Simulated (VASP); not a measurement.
# Sn2GeO3 (P-3m1) in VASP: further runs, part 2 of 2

VASP 6.6.1.

## Step 3: Relaxation of cell and atoms, PBE

This run uses another cell than the first one, of 18.04 Å³/atom, 1.186 times its volume.

File INCAR:

```
PREC = Normal ; ENCUT = 520
EDIFF = 1E-4 ; ISMEAR = 0
SIGMA = 0.15 ; LREAL = False
LASPH = True ; NELM = 60
ALGO = Fast ; ISIF = 3
LWAVE = False ; LCHARG = False
GGA = PE ; IBRION = 2
NSW = 24 ; EDIFFG = -0.08
KPAR = 2
```

File KPOINTS:

```
regular mesh
0
Gamma
  3 3 3
```

File POSCAR:

```
Sn2GeO3
1.0
    5.3409861700      0.0000000000      0.0000000000
   -2.6704930800      4.6254297000      0.0000000000
    0.0000000000      0.0000000000      4.3818164800
Sn Ge O
2 1 3
Direct
    0.6666666700      0.3333333300      0.2930000100
    0.3333333300      0.6666666700      0.7069999900
    0.0000000000      0.0000000000      0.5000000000
    0.5000000000      0.0000000000      0.0000000000
    0.0000000000      0.5000000000      0.0000000000
    0.5000000000      0.5000000000      0.0000000000
```

Potentials or basis: VASP PAW PBE potentials, release 64 (Sn_d, Ge_d, O).

Command:

```
> cat potpaw_PBE.64/Sn_d/POTCAR potpaw_PBE.64/Ge_d/POTCAR potpaw_PBE.64/O/POTCAR > POTCAR
> mpirun -np 2 vasp_std > vasp.out
```

OUTCAR:

```text
PREC = Normal
   ENCUT = 520
   EDIFF = 1E-4
   ISMEAR = 0
   LREAL = False
   LASPH = True
   NELM = 60
   ISIF = 3
   GGA = PE
   IBRION = 2
   NSW = 24
   EDIFFG = -0.08

 ion  position               nearest neighbor table
   1  0.667  0.333  0.293-   4 2.01   5 2.01   6 2.01   3 3.21   3 3.21   3 3.21   2 3.58   2 3.58
                             2 3.58
   2  0.333  0.667  0.707-   4 2.01   5 2.01   6 2.01   3 3.21   3 3.21   3 3.21   1 3.58   1 3.58
                             1 3.58
   3  0.000  0.000  0.500-   1 3.21   2 3.21   2 3.21   1 3.21   1 3.21   2 3.21
   4  0.500  0.000  0.000-   1 2.01   2 2.01
   5  0.000  0.500  0.000-   1 2.01   2 2.01
   6  0.500  0.500  0.000-   1 2.01   2 2.01

  LATTYP: Found a hexagonal cell.
 ALAT       =     5.3409861700
 C/A-ratio  =     0.8204133732

  Lattice vectors:

 A1 = (   5.3409861700,   0.0000000000,   0.0000000000)
 A2 = (  -2.6704930800,   4.6254297000,   0.0000000000)
 A3 = (   0.0000000000,   0.0000000000,   4.3818164800)

Analysis of symmetry for initial positions (statically):
=====================================================================
 Subroutine PRICEL returns:
 Original cell was already a primitive cell.

 Routine SETGRP: Setting up the symmetry group for a
 hexagonal supercell.

 Subroutine GETGRP returns: Found 12 space group operations
 (whereof 12 operations were pure point group operations)
 out of a pool of 24 trial point group operations.

The static configuration has the point symmetry D_3d.

Analysis of symmetry for dynamics (positions and initial velocities):
=====================================================================
 Subroutine PRICEL returns:
 Original cell was already a primitive cell.

 Routine SETGRP: Setting up the symmetry group for a
 hexagonal supercell.

 Subroutine GETGRP returns: Found 12 space group operations
 (whereof 12 operations were pure point group operations)
 out of a pool of 24 trial point group operations.

The dynamic configuration has the point symmetry D_3d.
[... 103 lines left out ...]
   EFERMI =   0.00;   METHOD = LEGACY
   ISMEAR =     0;   SIGMA  =   0.15  broadening in eV -4-tet -1-fermi 0-gaus
   EFERMI_NEDOS =   21; number of points for ismear=-14 and -15
   IALGO  =     68    algorithm
   IMIX   =      4    mixing-type and parameters
     AMIX     =   0.40;   BMIX     =  1.00
     AMIX_MAG =   1.60;   BMIX_MAG =  1.00
  volume/ion in A,a.u.               =      18.04       121.75
  Fermi-wavevector in a.u.,A,eV,Ry     =   1.344774  2.541255 24.605013  1.808417
  Thomas-Fermi vector in A             =   2.472741
   LORBIT       =      0    0 simple, 1 ext, 2 COOP (PROOUT), +10 PAW based schemes
   GGA     = PE    functional components
   LHFCALC =     F    Hartree Fock is set to
   AEXX    =    0.0000 exact exchange contribution
   IVDW    =     0    specifies the selected vdW correction
   LEPSILON=     F    determine dielectric tensor
   LRPA    =     F    only Hartree local field effects (RPA)
 conjugate gradient relaxation of ions
 non-spin polarized calculation
 RMM-DIIS sequential band-by-band and
 Gauss-broadening in eV      SIGMA  =   0.15
  energy-cutoff  :      520.00
  volume of cell :      108.25
 maximum number of plane-waves:      2926
   NGX = 19   NGY = 19   NGZ = 17

--------------------------------------- Ionic step        1  -------------------------------------------

 number of electron      59.9999993 magnetization

 Free energy of the ion-electron system (eV)
  ---------------------------------------------------
  ext. energy  EPLUGINS =         0.00000000
  ---------------------------------------------------
  free energy    TOTEN  =       -28.57682816 eV

  energy without entropy =      -28.52461192  energy(sigma->0) =      -28.55072004

------------------------ aborting loop because EDIFF is reached ----------------------------------------

  FORCE on cell =-STRESS in cart. coord.  units (eV):
  Direction    XX          YY          ZZ          XY          YZ          ZX
  --------------------------------------------------------------------------------------
  -------------------------------------------------------------------------------------
  Total        5.5028711      5.5028710     -1.4792840      0.0000000     -0.0000000     -0.0000000
  in kB       81.4464570     81.4464568    -21.8944696      0.0000001     -0.0000000     -0.0000000
  external PRESSURE =      46.9994814 kB  Pullay stress =       0.0000000 kB
[... 384 lines left out ...]
     35       9.6253      0.00000
     36       9.6264      0.00000

[... ionic steps 4 to 16 ...]

--------------------------------------- Ionic step       17  -------------------------------------------

 number of electron      60.0000246 magnetization

------------------------ aborting loop because EDIFF is reached ----------------------------------------
[... 355 lines left out ...]
--------------------------------------- Ionic step       19  -------------------------------------------

 number of electron      60.0000060 magnetization

 Free energy of the ion-electron system (eV)
  ---------------------------------------------------
  ext. energy  EPLUGINS =         0.00000000
  ---------------------------------------------------
  free energy    TOTEN  =       -29.60961754 eV

  energy without entropy =      -29.55702521  energy(sigma->0) =      -29.58332137

 E-fermi :   5.2852     XC(G=0): -10.1291

 val. band max:        5.2068985350   @ k =   0.3333   0.3333   0.3333
 cond. band min:       5.3307456735   @ k =   0.0000   0.0000   0.3333
 fundamental gap:      0.1238471386
 Fermi energy:         5.2851614337
[... 304 lines left out ...]
  FREE ENERGIE OF THE ION-ELECTRON SYSTEM (eV)
  ---------------------------------------------------
  free  energy   TOTEN  =       -29.6096175369 eV

  energy  without entropy=      -29.5570252101  energy(sigma->0) =      -29.58332137

 reached required accuracy - stopping structural energy minimisation
```

CONTCAR:

```text
Sn2GeO3
   1.00000000000000
     5.9939088631049007    0.0000000006697744   -0.0000000000000000
    -2.9969544253611708    5.1908773370137240   -0.0000000000000001
     0.0000000000000000   -0.0000000000000001    3.4228222928176129
  Sn              Ge              O
     2     1     3
Direct
     0.6666666699999979    0.3333333300000021    0.3324483666375047
     0.3333333300000021    0.6666666699999979    0.6675516333624953
     0.0000000000000000    0.0000000000000000    0.5000000000000000
     0.5000000000000000    0.0000000000000000    0.0000000000000000
     0.0000000000000000    0.5000000000000000    0.0000000000000000
     0.5000000000000000    0.5000000000000000    0.0000000000000000

  0.00000000E+00  0.00000000E+00  0.00000000E+00
  0.00000000E+00  0.00000000E+00  0.00000000E+00
  0.00000000E+00  0.00000000E+00  0.00000000E+00
  0.00000000E+00  0.00000000E+00  0.00000000E+00
  0.00000000E+00  0.00000000E+00  0.00000000E+00
  0.00000000E+00  0.00000000E+00  0.00000000E+00
```

It took 2.3 min on 2 MPI ranks of Intel Xeon Platinum 8488C (Sapphire Rapids), shared host; peak memory 0.16 GiB.

Results:

```
Free energy                            : -29.6096 eV
Relaxed volume                         : 17.75 Å³/atom
Relaxed cell                           : a = 5.994 Å, b = 5.994 Å, c = 3.423 Å, α = 90.00°, β = 90.00°, γ = 120.00°
Space group after relaxing (to 0.05 Å) : P-3m1 (No. 164)
Energy gained by relaxing              : 172.1 meV/atom
Ionic steps                            : 19
Pressure after relaxing                : -0.2 GPa
Largest force after relaxing           : 0.026 eV/Å
Band gap on the k mesh                 : none (metal or under the smearing width)
```

Forces on the atoms (eV/Å):
```
Sn   0.000  0.000  0.026
Sn   0.000  0.000 -0.026
Ge   0.000  0.000  0.000
O    0.000  0.000  0.000
O    0.000  0.000  0.000
O    0.000  0.000  0.000
```

The path:
| step | energy change (eV) | largest force (eV/Å) | pressure (GPa) | volume (Å³) |
| --- | --- | --- | --- | --- |
| 1 | 0.0000 | 0.7202 | 4.70 | 108.25 |
| 2 | -0.4275 | 1.1903 | -0.63 | 116.64 |
| 3 | -0.5554 | 1.3240 | -2.69 | 122.12 |
| 4 | -0.4998 | 1.5258 | -6.58 | 133.30 |
| 5 | -0.5792 | 1.4127 | -4.13 | 125.46 |
| 6 | -0.7982 | 0.2835 | -1.74 | 124.93 |
| 7 | -0.8249 | 0.1572 | -0.84 | 124.64 |
| 8 | -0.8263 | 0.2342 | -0.51 | 124.58 |
| 9 | -0.8267 | 0.3033 | -0.34 | 124.53 |
| 10 | -0.8371 | 0.2200 | -0.54 | 123.94 |
| 11 | -0.8675 | 0.1769 | -0.63 | 122.14 |
| 12 | -0.9262 | 0.1606 | -0.72 | 118.46 |
| 13 | -0.9861 | 0.3728 | 0.47 | 110.78 |
| 14 | -0.9859 | 0.3277 | -0.09 | 112.62 |
| 15 | -0.9876 | 0.3358 | 0.10 | 111.65 |
| 16 | -1.0111 | 0.0009 | -1.27 | 110.85 |
| 17 | -1.0121 | 0.1212 | -1.63 | 110.73 |
| 18 | -1.0225 | 0.0240 | -0.86 | 109.29 |
| 19 | -1.0328 | 0.0259 | -0.16 | 106.50 |

Final structure:
```
Sn Ge O
1.0
     5.99391    0.00000    0.00000
    -2.99695    5.19088    0.00000
     0.00000    0.00000    3.42282
Sn Ge O
2 1 3
Direct
  0.66667 0.33333 0.33245
  0.33333 0.66667 0.66755
  0.00000 0.00000 0.50000
  0.50000 0.00000 0.00000
  0.00000 0.50000 0.00000
  0.50000 0.50000 0.00000
```

Caveat: the k mesh is coarse (spacing up to 0.48 Å⁻¹), so the values aren't converged; the relaxation stopped at a loose force limit of 0.08 eV/Å, so its end isn't a converged minimum.

## Step 4: Relaxation of cell and atoms, PBE

This run uses another cell than the first one, of 16.34 Å³/atom, 1.074 times its volume.

INCAR is that of step 3.

File KPOINTS:

```
regular mesh
0
Gamma
  5 5 5
```

File POSCAR:

```
Sn2GeO3
1.0
   -1.9000000000      2.0000000000      6.4500000000
    1.9000000000     -2.0000000000      6.4500000000
    1.9000000000      2.0000000000     -6.4500000000
Sn Ge O
2 1 3
Direct
    0.3550000000      0.3550000000      0.0000000000
    0.6450000000      0.6450000000      0.0000000000
    0.0000000000      0.0000000000      0.0000000000
    0.8450000000      0.8450000000      0.0000000000
    0.1550000000      0.1550000000      0.0000000000
    0.5000000000      0.0000000000      0.5000000000
```

Potentials or basis: VASP PAW PBE potentials, release 64 (Sn_d, Ge_d, O).

Command:

```
> cat potpaw_PBE.64/Sn_d/POTCAR potpaw_PBE.64/Ge_d/POTCAR potpaw_PBE.64/O/POTCAR > POTCAR
> mpirun -np 2 vasp_std > vasp.out
```

OUTCAR:

```text
PREC = Normal
   ENCUT = 520
   EDIFF = 1E-4
   ISMEAR = 0
   LREAL = False
   LASPH = True
   NELM = 60
   ISIF = 3
   GGA = PE
   IBRION = 2
   NSW = 24
   EDIFFG = -0.08

 ion  position               nearest neighbor table
   1  0.355  0.355  0.000-   5 2.58   6 2.67   6 2.67   4 2.76   4 2.76   4 2.76   4 2.76   3 3.33
                             3 3.33   3 3.33   3 3.33   2 3.74
   2  0.645  0.645  0.000-   4 2.58   6 2.67   6 2.67   5 2.76   5 2.76   5 2.76   5 2.76   3 3.33
                             3 3.33   3 3.33   3 3.33   1 3.74
   3  0.000  0.000  0.000-   4 2.00   5 2.00   6 2.00   6 2.00   2 3.33   2 3.33   1 3.33   1 3.33
                             2 3.33   1 3.33   1 3.33   2 3.33
   4  0.845  0.845  0.000-   3 2.00   2 2.58   1 2.76   1 2.76   1 2.76   1 2.76
   5  0.155  0.155  0.000-   3 2.00   1 2.58   2 2.76   2 2.76   2 2.76   2 2.76
   6  0.500  0.000  0.500-   3 2.00   3 2.00   1 2.67   2 2.67   1 2.67   2 2.67

  LATTYP: Found a body centered orthorhombic cell.
 ALAT       =     3.8000000000
 B/A-ratio  =     1.0526315789
 C/A-ratio  =     3.3947368421

  Lattice vectors:

 A1 = (  -1.9000000000,   2.0000000000,   6.4500000000)
 A2 = (   1.9000000000,  -2.0000000000,   6.4500000000)
 A3 = (   1.9000000000,   2.0000000000,  -6.4500000000)

Analysis of symmetry for initial positions (statically):
=====================================================================
[... 304 lines left out ...]

 number of electron      59.9999967 magnetization

------------------------ aborting loop because EDIFF is reached ----------------------------------------
[... 75 lines left out ...]
--------------------------------------- Ionic step       24  -------------------------------------------

 number of electron      59.9999968 magnetization

 Free energy of the ion-electron system (eV)
  ---------------------------------------------------
  ext. energy  EPLUGINS =         0.00000000
  ---------------------------------------------------
  free energy    TOTEN  =       -31.67925333 eV

  energy without entropy =      -31.66967725  energy(sigma->0) =      -31.67446529

 E-fermi :   6.7742     XC(G=0): -10.7525

 val. band max:        6.7260480740   @ k =   0.4000   0.0000  -0.0000
 cond. band min:       6.8969907454   @ k =   0.2000   0.4000   0.0000
 fundamental gap:      0.1709426714
 Fermi energy:         6.7741546536

 k-point     1 :       0.0000    0.0000    0.0000
  band No.  band energies     occupation
      1     -18.2730      2.00000
      2     -18.1860      2.00000
      3     -18.1824      2.00000
      4     -18.1418      2.00000
      5     -18.1037      2.00000
      6     -14.8211      2.00000
[... 925 lines left out ...]
     35      11.9592      0.00000
     36      12.7108      0.00000

 [... further k-points ...]

------------------------ aborting loop because EDIFF is reached ----------------------------------------

  FORCE on cell =-STRESS in cart. coord.  units (eV):
  Direction    XX          YY          ZZ          XY          YZ          ZX
  --------------------------------------------------------------------------------------
  -------------------------------------------------------------------------------------
  Total       -0.1493219     -0.4260752      0.0670037      0.0000000      0.0000000      0.0000000
  in kB       -2.5111368     -7.1652798      1.1267970      0.0000000      0.0000000      0.0000000
  external PRESSURE =      -2.8498732 kB  Pullay stress =       0.0000000 kB
[... 21 lines left out ...]
  FREE ENERGIE OF THE ION-ELECTRON SYSTEM (eV)
  ---------------------------------------------------
  free  energy   TOTEN  =       -31.6792533261 eV

  energy  without entropy=      -31.6696772534  energy(sigma->0) =      -31.67446529

 reached required accuracy - stopping structural energy minimisation
```

OSZICAR:

```text
N       E                     dE             d eps       ncg     rms          rms(c)
DAV:   1     0.699407601459E+03    0.69941E+03   -0.30348E+04  2260   0.325E+03
DAV:   2     0.110840369623E+03   -0.58857E+03   -0.57183E+03  1968   0.809E+02
DAV:   3    -0.258032064287E+02   -0.13664E+03   -0.13192E+03  2268   0.252E+02
DAV:   4    -0.366651730709E+02   -0.10862E+02   -0.10737E+02  2240   0.784E+01
[... 204 lines left out ...]
       N       E                     dE             d eps       ncg     rms          rms(c)
DAV:   1    -0.316798239100E+02   -0.64541E-03   -0.28594E-01  1996   0.378E+00    0.247E-01
RMM:   2    -0.316794479676E+02    0.37594E-03   -0.87039E-03  2345   0.689E-01    0.987E-02
RMM:   3    -0.316792868679E+02    0.16110E-03   -0.13615E-03  2412   0.335E-01    0.422E-02
RMM:   4    -0.316792533261E+02    0.33542E-04   -0.48892E-04  1849   0.160E-01
  24 F= -.31679253E+02 E0= -.31674465E+02  d E =-.487999E-02
```

CONTCAR:

```text
Sn2GeO3
   1.00000000000000
    -1.7747641813650492    1.9670951399364793    6.8224076389513524
     1.7747641813650492   -1.9670951399364793    6.8224076389513524
     1.7747641813650492    1.9670951399364793   -6.8224076389513524
  Sn              Ge              O
     2     1     3
Direct
     0.3385808629483278    0.3385808629483278    0.0000000000000000
     0.6614191370516722    0.6614191370516722    0.0000000000000000
     0.0000000000000000    0.0000000000000000    0.0000000000000000
     0.8274276996103004    0.8274276996103004    0.0000000000000000
     0.1725723003896999    0.1725723003896999    0.0000000000000000
     0.5000000000000000    0.0000000000000000    0.5000000000000000

  0.00000000E+00  0.00000000E+00  0.00000000E+00
  0.00000000E+00  0.00000000E+00  0.00000000E+00
  0.00000000E+00  0.00000000E+00  0.00000000E+00
  0.00000000E+00  0.00000000E+00  0.00000000E+00
  0.00000000E+00  0.00000000E+00  0.00000000E+00
  0.00000000E+00  0.00000000E+00  0.00000000E+00
```

Wall time 9.8 min (2 MPI ranks of Intel Xeon Platinum 8488C (Sapphire Rapids), shared host); peak memory 0.31 GiB.

Results:

* Free energy: -31.6793 eV
* Relaxed volume: 15.88 Å³/atom
* Relaxed cell: a = 7.319 Å, b = 7.319 Å, c = 7.319 Å, α = 151.93°, β = 148.82°, γ = 42.45°
* Space group after relaxing (to 0.05 Å): Immm (No. 71)
* Energy gained by relaxing: 69.1 meV/atom
* Ionic steps: 24
* Pressure after relaxing: -0.3 GPa
* Largest force after relaxing: 0.049 eV/Å
* Band gap on the k mesh: 0.17 eV, indirect (least direct gap 0.56 eV)

Forces on the atoms (eV/Å):
```
Sn   0.000  0.000  0.045
Sn   0.000  0.000 -0.045
Ge   0.000  0.000  0.000
O    0.000  0.000 -0.049
O    0.000  0.000  0.049
O    0.000  0.000  0.000
```

The path:
```tsv
step	energy change (eV)	largest force (eV/Å)	pressure (GPa)	volume (Å³)
1	0.0000	0.7129	-1.45	98.04
2	-0.1146	0.6548	-0.60	95.95
3	-0.2755	0.2455	4.42	89.72
4	-0.3334	0.1434	2.89	90.78
5	-0.3561	0.1180	1.82	91.64
6	-0.3401	0.3822	-0.05	93.32
7	-0.3594	0.1733	1.07	92.12
8	-0.3734	0.1217	0.54	92.77
9	-0.3812	0.1879	0.06	93.33
10	-0.3853	0.2719	-0.90	94.46
11	-0.3857	0.2026	-0.96	94.17
12	-0.3930	0.1598	-0.22	93.69
13	-0.3938	0.1288	0.43	93.45
14	-0.3976	0.1337	-0.02	93.76
15	-0.4023	0.1623	0.33	94.30
16	-0.4044	0.2169	-0.16	95.38
17	-0.4048	0.2104	0.22	95.03
18	-0.4047	0.2128	-0.44	95.21
19	-0.4048	0.2109	0.21	95.12
20	-0.4093	0.1349	-0.76	95.81
21	-0.4096	0.1210	-0.70	95.90
22	-0.4138	0.0881	-0.28	95.46
23	-0.4145	0.1256	0.60	95.13
24	-0.4145	0.0494	-0.28	95.27
```

Final structure:
```yaml
crystal:
  lattice:
    - [-1.77476, 1.96710, 6.82241]
    - [1.77476, -1.96710, 6.82241]
    - [1.77476, 1.96710, -6.82241]
  atoms:
    - { symbol: Sn, position: [0.33858, 0.33858, 0.00000] }
    - { symbol: Sn, position: [0.66142, 0.66142, 0.00000] }
    - { symbol: Ge, position: [0.00000, 0.00000, 0.00000] }
    - { symbol: O, position: [0.82743, 0.82743, 0.00000] }
    - { symbol: O, position: [0.17257, 0.17257, 0.00000] }
    - { symbol: O, position: [0.50000, 0.00000, 0.50000] }
```

Levels at points of the mesh, in eV from the valence-band top:
```tsv
k point	band 26	band 27	band 28	band 29	band 30	band 31	band 32	band 33	band 34	band 35
(0.00, 0.00, 0.00)	-3.17	-3.12	-2.63	-2.15	-2.08	2.61	2.97	4.50	5.03	5.25
```

Caveat: the k mesh is coarse (spacing up to 0.46 Å⁻¹), so the values aren't converged; spin-orbit coupling is left out, which moves the levels of the heavy elements; an odd mesh through Γ misses points on the zone boundary, where band edges often lie; the relaxation stopped at a loose force limit of 0.08 eV/Å, so its end isn't a converged minimum.

## Step 5: Summary

```csv
k mesh,mesh quality,gap on the mesh (eV),pressure (GPa),relaxed volume (Å³/atom),largest force (eV/Å)
5 × 5 × 2,not flagged,0.84,-0.2,15.72,0.02
3 × 3 × 3,coarse,none,-0.2,17.75,0.03
5 × 5 × 5,coarse,0.17,-0.3,15.88,0.05
```

Alike in all rows: task relaxation of cell and atoms; level PBE; potentials or basis VASP PAW PBE potentials, release 64 (Sn_d, Ge_d, O); no spin polarisation; cell relaxed; cutoff (eV) 520; smearing gaussian 0.15 eV.

Caveats: some runs use coarse meshes; the relaxation stopped at a loose force limit of 0.08 eV/Å, so its end isn't a converged minimum; spin-orbit coupling is left out, which moves the levels of the heavy elements (some runs); an odd mesh through Γ misses points on the zone boundary, where band edges often lie (some runs).

Absolute energies hang on the potentials; compare differences alone.
